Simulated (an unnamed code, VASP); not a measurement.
# HfO2: VASP beside the unnamed code, part 2 of 2

One calculation is typed for both programs; each brings its own data sets. How far apart do they land? The cell is taken from a series of runs on this material, whose earlier steps may have relaxed, scaled, displaced or heated it; both programs get it as it stands.

VASP 6.6.1 and the unnamed code.

So far: The structure; VASP: zone-centre phonons, PBE, pair 1.

### 3. The unnamed code: zone-centre phonons, PBE, pair 1

Level of this step: the unnamed code beside VASP: Kohn-Sham DFT, plane waves, PBE (unnamed code).

The unnamed code runs on its PAW soft_1 files.

The same cell, functional and mesh now go to the unnamed code, which takes its cutoff from its data sets.

input.yaml

```yaml
crystal:
  lattice:
    - [3.1181450886, 0.0, 0.0]
    - [-1.5590725443, 2.6463850022, 0.0]
    - [0.0, 0.0, 28.7]
  atoms:
    - { symbol: Hf, position: [0.3326456588, 0.6652913177, 0.3484320557] }
    - { symbol: O, position: [0.6670105039, 0.3340210078, 0.3892069864] }
    - { symbol: O, position: [0.6670105039, 0.3340210078, 0.307657125] }
  periodic: [true, true, false]
kpoints:
  mp_grid: { grid: [12, 12, 1] }
hamiltonian:
  xc: pbe
  pseudopotentials: { kind: paw, paw: { folder: soft_1 } }
scf:
  occupations: { method: fixed }
output:
  eigenvalues: true
phonons:
  method: dfpt
```

Run with:

```console
dft run input.yaml --threads 4 --pin off --max-ram 16384MiB --backend cpu --events-out ev --progress --plain --runs-dir out
```

Numbers of over 12 decimals in the logs are rounded to 6 here.

The log of the run:

```text
Warning: crystal.symmetry: narrowed to the stabiliser of the run's FFT grids — unitary ops 4 → 2. A phonons.method: dfpt run fills in the rows of the dynamical matrix that it does not solve by its symmetry operations, which is exact only for operations that map its FFT grids onto themselves: filled in by any other, the frequencies could depend on the order in which like atoms are typed, or, by more than the grids' own error, on where the crystal sits among the grids' points. Excluded: 2 operations. The run can therefore solve more perturbations, solve them on more k-points, or both, and cost more. [rest of the remark cut]
Engine: dft, aarch64-unknown-linux-gnu
Pseudopotentials: kind: paw
Pseudopotential: Hf, paw, valence charge 26, recommended cutoff 420 eV (normal), soft_1/Hf.paw
Pseudopotential: O, paw, valence charge 6, recommended cutoff 420 eV (normal), soft_1/O.paw
Functional definition: PBE
  parameter kappa = 0.804
  parameter beta = 0.066725
  exchange = pbe_x(kappa = kappa, mu = beta*pi^2/3)
  correlation = pbe_c(beta = beta)
Crystal: 3 atoms, lattice volume = 236.827 Å³
Basis set: ecut = 420 eV, 4587 PW (Γ), exchange–correlation on 48×48×384 points (8 copies of the dense FFT grid, shifted against one another)
Bands: 23, of which v1, the nominal top of the filled ones, is band 19 counted from 1 (18 counted from 0)
Symmetry: 4 space group operations
k-points: 43 of 144 (irreducible under 2 space group operations, time reversal used)
Non-local potential: Hf, projectors of the file, l = 0: 3, l = 1: 2, l = 2: 2, l = 3: 3
Non-local potential: O, projectors of the file, l = 0: 2, l = 1: 2, l = 2: 1
PAW form: soft (Blöchl's): semilocal exchange-correlation on the pseudo side does not see the compensation charge
PAW one-centre angular grid: Hf, 590 points (default); XC on 64 Gauss nodes
PAW one-centre angular grid: O, 110 points (default); XC on 64 Gauss nodes
Initial density: superposition of atomic densities (neutral atoms: chi_scale 0, normalization atom)
Initial wavefunctions: pseudopotential atomic-orbital guess
Functional: x = pbe(κ = 0.804, μ = 0.219515), c = pbe(β = 0.066725)
SCF iter   1: F=—  HF=-16864.111310 eV  |F-HF|=—  |Δ(HF+E_count)|=         —  Δρ=7.54e-2  dr2=1.53e1  ethr=3.10e-3  ⟨swp⟩=7.2  Hψ=5515  notcnv=0  defer=70
preconditioner: auto → Resta (q_TF=auto, 2.011 Å⁻¹)  ε∞=1.7  [insulator: Δε(μ)=5.424 eV  Ē_g=17.789 eV  n_scr=18 (ndim 8)  ℏωp=14.5 eV  f_vac=0.806  ε∞_Penn≈1.7  vacuum switching on, ρ_ref=2.3e-2 e/Å³]
SCF iter   2: F=—  HF=-16861.454136 eV  |F-HF|=—  |Δ(HF+E_count)|=    2.66e0  Δρ=5.71e-2  dr2=5.99e0  ethr=3.10e-3  ⟨swp⟩=5.4  Hψ=3734  notcnv=0  defer=54
SCF iter   3: F=—  HF=-16860.243031 eV  |F-HF|=—  |Δ(HF+E_count)|=    1.21e0  Δρ=1.23e-2  dr2=3.05e-1  ethr=3.10e-3  ⟨swp⟩=4.0  Hψ=2812  notcnv=0  defer=68
SCF iter   4: F=—  HF=-16860.212853 eV  |F-HF|=—  |Δ(HF+E_count)|=   3.02e-2  Δρ=4.80e-3  dr2=6.80e-2  ethr=8.02e-4  ⟨swp⟩=3.9  Hψ=2764  notcnv=0  defer=82
SCF iter   5: F=—  HF=-16860.192170 eV  |F-HF|=—  |Δ(HF+E_count)|=   2.07e-2  Δρ=1.73e-3  dr2=1.21e-2  ethr=1.79e-4  ⟨swp⟩=3.2  Hψ=2288  notcnv=0  defer=86
SCF iter   6: F=—  HF=-16860.189754 eV  |F-HF|=—  |Δ(HF+E_count)|=   2.42e-3  Δρ=4.20e-4  dr2=4.22e-4  ethr=3.17e-5  ⟨swp⟩=3.2  Hψ=2020  notcnv=0  defer=86
SCF iter   7: F=—  HF=-16860.189712 eV  |F-HF|=—  |Δ(HF+E_count)|=   4.18e-5  Δρ=9.52e-5  dr2=1.34e-5  ethr=1.11e-6  ⟨swp⟩=3.4  Hψ=2497  notcnv=0  defer=86
SCF iter   8: F=—  HF=-16860.189715 eV  |F-HF|=—  |Δ(HF+E_count)|=   2.98e-6  Δρ=3.62e-5  dr2=2.38e-6  ethr=3.53e-8  ⟨swp⟩=3.7  Hψ=2661  notcnv=0  defer=86
SCF iter   9: F=—  HF=-16860.189764 eV  |F-HF|=—  |Δ(HF+E_count)|=   4.90e-5  Δρ=8.19e-6  dr2=2.12e-7  ethr=6.27e-9  ⟨swp⟩=3.0  Hψ=2124  notcnv=0  defer=86
SCF iter  10: F=—  HF=-16860.189764 eV  |F-HF|=—  |Δ(HF+E_count)|=   5.76e-8  Δρ=1.10e-6  dr2=3.72e-9  ethr=5.57e-10  ⟨swp⟩=3.4  Hψ=2121  notcnv=0  defer=86
SCF iter  11: F=—  HF=-16860.189764 eV  |F-HF|=—  |Δ(HF+E_count)|=  9.57e-10  Δρ=3.36e-7  dr2=2.03e-10  ethr=9.78e-12  ⟨swp⟩=3.9  Hψ=2621  notcnv=0  defer=86
SCF iter  12: F=-16860.189764 eV  HF=-16860.189764 eV  |F-HF|=3.64e-12  |Δ(HF+E_count)|=  9.46e-11  Δρ=1.13e-7  dr2=1.94e-11  ethr=1.00e-12  ⟨swp⟩=18.3  Hψ=9748  notcnv=0
SCF 1 converged in 12 iterations: F = -16860.189764 eV  dr2 = 1.94e-11
  greatest PAW one-centre occupation: 0.999 electrons in one spin orbital (limit 2), on the Hf atom at site 0 (counted from 0), in its partial waves of l = 0
DFPT response loops at Γ: preconditioner auto → none (the input reference at scf.mixing.eps_inf says where Resta's filter doesn't serve); β = 0.50; Broyden in place of MSR1
SCF converged after 12 iterations
Free energy (F): -16860.189764 eV
Harris-Foulkes:  -16860.189764 eV  (|F-HF|=3.64e-12)
Internal energy: -16860.189764 eV  (E = F + TS)
E sigma→0 (E₀):  -16860.189764 eV
Fermi energy:    -8.251557 eV
--- Per-component energies (eV) ---
  E_band       = -859.247836
  E_kinetic    = 743.189164
  E_local      = -106047.780047  (includes V_loc(G=0)·N_el)
  E_nonlocal   = 167.413578
  E_hartree    = 52432.244254
  E_xc         = -409.633531
  E_vxc        = -437.350845  (∫ρ·V_xc dr)
  E_paw        = -8024.480905  (= ΣΔE_a)
  E_vpaw       = -149.209353  (= ΣTr[D̂ρ^β])
  E_aug_tail   = 0.001572  (compensation charges beyond the density's cutoff)
  E_ewald      = 44278.856151
  E_smearing   = -0.000000  (= −TS)
  E_closure    = -0.000000  (closes the sum)
  Σ components = -16860.189764   (vs F -16860.189764, Δ=0.00e0)
--- Band table (eV; the first three rows and the last of 43) ---
  k-point 0: bands = [... 15 lower, -11.1933, -9.9425, -9.8739, -8.4704, -4.5357, -2.7619, -2.2095, -1.8978]
  k-point 1: bands = [... 15 lower, -11.2406, -10.0410, -9.9918, -8.4045, -4.4385, -2.8356, -2.1611, -1.6331]
  k-point 2: bands = [... 15 lower, -10.9421, -10.2946, -10.2651, -8.3076, -4.7879, -2.1395, -1.9966, -1.9125]
  k-point 42: bands = [... 15 lower, -11.2042, -10.2070, -9.9124, -8.3904, -6.1526, -2.3301, -0.8696, -0.1045]
--- Phonons (Γ-DFPT): 9 representative perturbations + reference, on 43 of 144 k-points (Σ response iterations 40) ---
  ASR residual: 1.079e-4 → 0.000e0 eV/Å²; symmetrization residual: 5.202e-6 eV/Å²
  The last average, over the group as it would stand without the narrowing to the FFT grids, took up to 3.212e-6 eV/Å² of the zone centre's force constants
  ASR residual per site (eV/Å²): 3.32e-5 9.53e-5 1.08e-4
  Γ frequencies (cm⁻¹): -149.93 -148.03 0.00 0.00 0.00 374.92 377.18 552.71 684.05
  non-analytic LO–TO correction: not included (Born effective charges unavailable; polar crystals: no LO–TO splitting at Γ)
```

Wall time 62 s (4 threads of Arm Neoverse V2, shared host); peak memory 1.1 GiB.

The column dr2 measures how far the density is from self-consistency, as an energy; F and HF (Harris–Foulkes) agree once it is small.

### 4. Differences

Known differences besides the potentials themselves: fixed occupations in the unnamed code, narrow Gaussian smearing in VASP; the unnamed code cuts the interaction across the vacuum, VASP repeats the sheet without a dipole correction; the data sets hold 38 valence electrons in the unnamed code (on its PAW soft_1 files) and 22 in VASP; the cutoff is 420 eV in the unnamed code and 600 eV in VASP. Total energies have different zeros and are not compared.

Both answers:

```
                                              quantity  unnamed   VASP  difference
optical mode 1 (imaginary, printed as negative) (cm⁻¹)  -149.9  -157.3        +7.4
optical mode 2 (imaginary, printed as negative) (cm⁻¹)  -148.0  -156.4        +8.4
                                 optical mode 3 (cm⁻¹)   374.9   369.9     +1.37 %
                                 optical mode 4 (cm⁻¹)   377.2   372.6     +1.22 %
                                 optical mode 5 (cm⁻¹)   552.7   545.8     +1.26 %
                                 optical mode 6 (cm⁻¹)   684.0   682.6     +0.21 %
```

Modes are paired by rising frequency, not by their patterns, so a pair may set unlike modes beside each other; they are those without the splitting of longitudinal modes. Where the cell holds vacuum, a pressure given here is an average over it and none of the material.

### 5. VASP: zone-centre phonons, PBE, pair 2

Second derivatives magnify differences that forces hide, and they need a tight electronic threshold.

INCAR

```
SYSTEM = HfO2
PREC = Accurate
ENCUT = 600
EDIFF = 1E-08
NELM = 120
ISMEAR = 0
SIGMA = 0.01
LREAL = .FALSE.
ALGO = Normal
GGA = PE
NBANDS = 17
LASPH = .TRUE.
LORBIT = 11
LWAVE = .FALSE.
LCHARG = .FALSE.
ISIF = 2
IBRION = 8
GGA_COMPAT = .FALSE.
EFERMI = MIDGAP
NELMDL = -8
KPAR = 2
```

POSCAR

```
HfO2
1.0
    3.0869636377      0.0000000000      0.0000000000
   -1.5434818188      2.7003928594      0.0000000000
    0.0000000000      0.0000000000     28.7000000000
Hf O
1 2
Direct
    0.3335818119      0.6671636237      0.3484320557
    0.6665424274      0.3330848548      0.3891180797
    0.6665424274      0.3330848548      0.3077460318
```

KPOINTS

```
Automatic mesh
0
Gamma
12 12 1
0 0 0
```

The projector-augmented-wave data sets are Hf_pv and O (PBE family, release 64).

Run with:

```console
mpirun -np 2 vasp_std
```

The log of the run:

```text
[... set-up lines as in an earlier step ...]
 entering main loop
       N       E                     dE             d eps       ncg     rms          rms(c)
DAV:   1     0.149270804845E+03    0.14927E+03   -0.10960E+04  1806   0.108E+03
DAV:   2    -0.131431145112E+02   -0.16241E+03   -0.15635E+03  2036   0.224E+02
DAV:   3    -0.332966890672E+02   -0.20154E+02   -0.20088E+02  1808   0.821E+01
DAV:   4    -0.336520676693E+02   -0.35538E+00   -0.35429E+00  2207   0.119E+01
[...]
DAV:  28    -0.281445574104E+02   -0.12275E-07    0.34428E-10  1026   0.303E-05    0.236E-05
DAV:  29    -0.281445574235E+02   -0.13159E-07    0.31901E-10  1191   0.371E-05    0.128E-06
DAV:  30    -0.281445574252E+02   -0.16430E-08    0.37501E-10  1065   0.129E-05
   1 F= -.28144557E+02 E0= -.28144557E+02  d E =0.000000E+00
 Linear response reoptimize wavefunctions to high precision
DAV:   1    -0.281445574245E+02    0.64210E-09    0.38124E-10  1246   0.809E-06
DAV:   2    -0.281445574245E+02    0.40018E-10    0.38183E-10   869   0.170E-06
 Linear response DOF=           6
 Linear response progress:
[...]
RMM:  11    -0.360789250324E+00   -0.53533E-06   -0.89940E-09  2662   0.172E-04    0.422E-05
RMM:  12    -0.360788903571E+00    0.34675E-06   -0.12196E-08  2623   0.837E-05    0.481E-05
RMM:  13    -0.360788911454E+00   -0.78828E-08   -0.33237E-08  2705   0.551E-05    0.212E-05
 first order change of Fermi-energy  -0.98991E-01
 force on displaced ion       2 direction 2 :  -0.000  -2.407   0.157
 Linear response progress:
  Degree of freedom:   6/  6
       N       E                     dE             d eps       ncg     rms          rms(c)
RMM:   1    -0.408772816354E+00   -0.40877E+00    0.27091E-01  3200   0.374E+00
RMM:   2    -0.400634202789E+00    0.81386E-02   -0.85180E-03  2166   0.618E-01    0.661E-01
RMM:   3    -0.401170875837E+00   -0.53667E-03   -0.14561E-03  2324   0.221E-01    0.472E-01
RMM:   4    -0.402894998154E+00   -0.17241E-02   -0.24120E-03  2474   0.273E-01    0.127E-01
[...]
RMM:  24    -0.401991478533E+00    0.15231E-08    0.17737E-07  2439   0.438E-05    0.293E-07
RMM:  25    -0.401991477344E+00    0.11893E-08    0.16153E-07  2375   0.431E-05    0.132E-07
RMM:  26    -0.401991477282E+00    0.62206E-10    0.17361E-07  2064   0.425E-05    0.483E-08
 first order change of Fermi-energy  -0.24203E+01
 force on displaced ion       2 direction 3 :   0.000   0.191 -20.898
 Linear response finished
```

OUTCAR, selected parts (step 5):

```text
  Total        0.3340200     -0.1501621     -0.4542308     -0.0000000      0.0000000      0.0000000
  in kB        2.2368804     -1.0056124     -3.0419130     -0.0000000      0.0000000      0.0000000
  external PRESSURE =      -0.6035483 kB  Pullay stress =       0.0000000 kB

 POSITION                                       TOTAL-FORCE (eV/Angst)
 -----------------------------------------------------------------------------------
      0.00000      1.80160     10.00000        -0.000000     -0.003089      0.000000
      1.54348      0.89946     11.16769         0.000000      0.001545     -0.158713
      1.54348      0.89946      8.83231         0.000000      0.001545      0.158713
 -----------------------------------------------------------------------------------
    total drift:                                0.000000     -0.000236     -0.000138

[... 1 part as in an earlier step ...]

[... 1 further part left out ...]
```

### 6. The unnamed code: zone-centre phonons, PBE, pair 2

The same cell, functional and mesh now go to the unnamed code, which takes its cutoff from its data sets.

The cell is taken from a series of runs on this material, whose earlier steps may have relaxed, scaled, displaced or heated it; both programs get it as it stands.

input.yaml, the sections that differ from step 3:

```yaml
crystal:
  lattice:
    - [3.0869636377, 0.0, 0.0]
    - [-1.5434818188, 2.7003928594, 0.0]
    - [0.0, 0.0, 28.7]
  atoms:
    - { symbol: Hf, position: [0.3335818119, 0.6671636237, 0.3484320557] }
    - { symbol: O, position: [0.6665424274, 0.3330848548, 0.3891180797] }
    - { symbol: O, position: [0.6665424274, 0.3330848548, 0.3077460318] }
  periodic: [true, true, false]
# kpoints, hamiltonian, scf, output, phonons: as in step 3
```

Run with:

```console
dft run input.yaml --threads 4 --pin off --max-ram 16384MiB --backend cpu --events-out ev --progress --plain --runs-dir out
```

The log of the run:

```text
[...]
Crystal: 3 atoms, lattice volume = 239.244 Å³
Basis set: ecut = 420 eV, 4635 PW (Γ), exchange–correlation on 48×48×384 points (8 copies of the dense FFT grid, shifted against one another)
Bands: 23, of which v1, the nominal top of the filled ones, is band 19 counted from 1 (18 counted from 0)
Symmetry: 4 space group operations
[...]
k-point 2: bands = [... 15 lower, -10.8373, -10.2654, -10.1938, -8.2617, -4.7988, -2.2947, -1.9508, -1.8129]
  k-point 42: bands = [... 15 lower, -11.1840, -10.1706, -9.9497, -8.3142, -6.1317, -2.2924, -1.0684, -0.1079]
[...]
ASR residual: 6.915e-5 → 0.000e0 eV/Å²; symmetrization residual: 3.434e-6 eV/Å²
[...]
ASR residual per site (eV/Å²): 2.40e-5 6.86e-5 6.91e-5
  Γ frequencies (cm⁻¹): -166.95 -166.32 0.00 0.00 0.00 368.64 370.12 545.82 683.23
[...]
[key lines of the parts left out:]
SCF converged after 12 iterations
Free energy (F): -16860.203310 eV
Fermi energy:    -8.201176 eV
```

Wall time 60 s (4 threads of Arm Neoverse V2, shared host); peak memory 1.1 GiB.

### 7. Comparison

What differs besides the data sets and the points named for the pairs above, as far as they apply: the data sets hold 38 valence electrons in the unnamed code (on its PAW soft_1 files) and 22 in VASP. Total energies have different zeros and are not compared.

The two programs side by side:

```
                                              quantity  unnamed   VASP  difference
optical mode 1 (imaginary, printed as negative) (cm⁻¹)  -166.9  -174.2        +7.2
optical mode 2 (imaginary, printed as negative) (cm⁻¹)  -166.3  -173.9        +7.6
                                 optical mode 3 (cm⁻¹)   368.6   363.5     +1.40 %
                                 optical mode 4 (cm⁻¹)   370.1   365.1     +1.38 %
                                 optical mode 5 (cm⁻¹)   545.8   538.3     +1.39 %
                                 optical mode 6 (cm⁻¹)   683.2   681.7     +0.23 %
```

Modes are paired by rising frequency, not by their patterns, so a pair may set unlike modes beside each other; they are those without the splitting of longitudinal modes. Where the cell holds vacuum, a pressure given here is an average over it and none of the material.

### 8. Summary of results

| Item | Value |
| --- | --- |
| r.m.s. difference of the optical zone-centre modes, each program's sorted by frequency (zone-centre phonons, PBE, pair 1) | 6.1 cm⁻¹ |
| difference in optical mode 3 (zone-centre phonons, PBE, pair 1) | +1.4 % |
| r.m.s. difference of the optical zone-centre modes, each program's sorted by frequency (zone-centre phonons, PBE, pair 2) | 6.0 cm⁻¹ |
| difference in optical mode 3 (zone-centre phonons, PBE, pair 2) | +1.4 % |

The r.m.s. difference of the optical zone-centre modes, each program's sorted by frequency is 6.1 cm⁻¹ (zone-centre phonons, PBE, pair 1). The data sets hold unlike numbers of valence electrons (38 in the unnamed code and 22 in VASP), so part of the differences may come from the potentials. Among the rows given in per cent, the largest difference of the zone-centre phonons, PBE, pair 1 pair is in optical mode 3, +1.4 %. Among the rows given in per cent, the largest difference of the zone-centre phonons, PBE, pair 2 pair is in optical mode 3, +1.4 %. How closely two codes agree says nothing of how well the functional describes the real material.

[Lines on the potential files, build, host, timing and source positions are cut from VASP's logs without a mark.]

[Logs are printed without paths, hosts, clocks, repeated set-up lines and the standing remarks that a program may print on its own settings, such as how far it seeks lower states.]

[Hosts, paths, dates, database ids (printed as entryN), source tags and the programs' standing remarks are cut or masked in the printed files.]

[VASP runs that did not converge can be left out without a line of their own.]
